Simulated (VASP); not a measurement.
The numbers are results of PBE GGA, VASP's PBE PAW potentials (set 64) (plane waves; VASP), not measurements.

VASP ran on this input.

POSCAR:
```
KI
1.0
  0.0000000000   3.1667997436   3.1667997436
  3.1667997436   0.0000000000   3.1667997436
  3.1667997436   3.1667997436   0.0000000000
K I
1 1
Cart
  0.0000000000   0.0000000000   0.0000000000
  3.1667997436   3.1667997436   3.1667997436
```

File KPOINTS:
```
Automatic mesh
0
Gamma
6 6 6
0 0 0
```

**INCAR**
```
SIGMA=0.05
PSTRESS=100
ALGO=Normal   # blocked Davidson
ISMEAR=0
ISIF=3   # ions, shape and volume
ENCUT=480   # plane-wave cut-off (eV)
LMAXMIX=4
LCHARG=.FALSE.
SYSTEM=KI
NSW=40   # most ionic steps
PREC=Accurate
LWAVE=.FALSE.
IBRION=2
EDIFFG=-0.01
NELM=100
LASPH=.TRUE.   # aspherical one-centre terms
EDIFF=1E-7   # SCF stop (eV)
LREAL=.FALSE.   # projection in real space or not
GGA=PE   # PBE
```

POTCAR, in this order: K_sv I (PBE.64 set). Program: vasp_std.

What VASP printed:

File OSZICAR:
```
       N       E                     dE             d eps       ncg     rms          rms(c)
DAV:   1     0.920344282595E+02    0.92034E+02   -0.68181E+03   384   0.112E+03
DAV:   2    -0.192000315820E+00   -0.92226E+02   -0.86818E+02   456   0.260E+02
DAV:   3    -0.475302967194E+01   -0.45610E+01   -0.45407E+01   476   0.529E+01
DAV:   4    -0.498349781380E+01   -0.23047E+00   -0.23018E+00   684   0.106E+01
DAV:   5    -0.498458309555E+01   -0.10853E-02   -0.10853E-02   488   0.814E-01    0.645E+00
DAV:   6    -0.492603523007E+01    0.58548E-01   -0.83844E-02   472   0.206E+00    0.433E+00
DAV:   7    -0.492603066870E+01    0.45614E-05   -0.13186E-01   480   0.243E+00    0.701E-01
DAV:   8    -0.492596127579E+01    0.69393E-04   -0.19585E-02   480   0.118E+00    0.157E-01
DAV:   9    -0.492613848231E+01   -0.17721E-03   -0.72381E-04   516   0.209E-01    0.901E-02
DAV:  10    -0.492632586645E+01   -0.18738E-03   -0.21837E-04   452   0.104E-01    0.707E-02
DAV:  11    -0.492633116981E+01   -0.53034E-05   -0.21200E-05   488   0.405E-02    0.120E-02
DAV:  12    -0.492633087216E+01    0.29764E-06   -0.20593E-06   484   0.146E-02    0.817E-03
DAV:  13    -0.492633138343E+01   -0.51126E-06   -0.14721E-06   460   0.922E-03    0.266E-03
DAV:  14    -0.492633157947E+01   -0.19604E-06   -0.72953E-08   380   0.240E-03    0.172E-03
DAV:  15    -0.492633166153E+01   -0.82058E-07   -0.12171E-08   300   0.112E-03
   1 F= -.96189744E+00 E0= -.96189744E+00  d E =-.961897E+00
```

File OUTCAR:
```
------------------------ aborting loop because EDIFF is reached ----------------------------------------
  FORCE on cell =-STRESS in cart. coord.  units (eV):
  Direction    XX          YY          ZZ          XY          YZ          ZX
  --------------------------------------------------------------------------------------
  Total        3.9798934      3.9798934      3.9798934      0.0000000     -0.0000000     -0.0000000
  in kB      100.3899455    100.3899455    100.3899455      0.0000000     -0.0000000     -0.0000000
  external PRESSURE =       0.3899455 kB  Pullay stress =     100.0000000 kB
  volume of cell :       63.52
      direct lattice vectors                 reciprocal lattice vectors
     0.000000000  3.166799744  3.166799744    -0.157888102  0.157888102  0.157888102
     3.166799744  0.000000000  3.166799744     0.157888102 -0.157888102  0.157888102
     3.166799744  3.166799744  0.000000000     0.157888102  0.157888102 -0.157888102
  FREE ENERGIE OF THE ION-ELECTRON SYSTEM (eV)
  ---------------------------------------------------
  free  energy   TOTEN  =        -4.9263316615 eV

  energy  without entropy=       -4.9263316615  energy(sigma->0) =       -4.92633166
  enthalpy is  TOTEN    =        -0.9618974381 eV   P V=        3.9644342235

 reached required accuracy - stopping structural energy minimisation
```
(Selected blocks of OUTCAR.)

The compound is KI in the rock salt structure. It was relaxed first under an external pressure of 10 GPa. Real KI takes the CsCl structure at this pressure, so the rock salt cell is a metastable phase here.
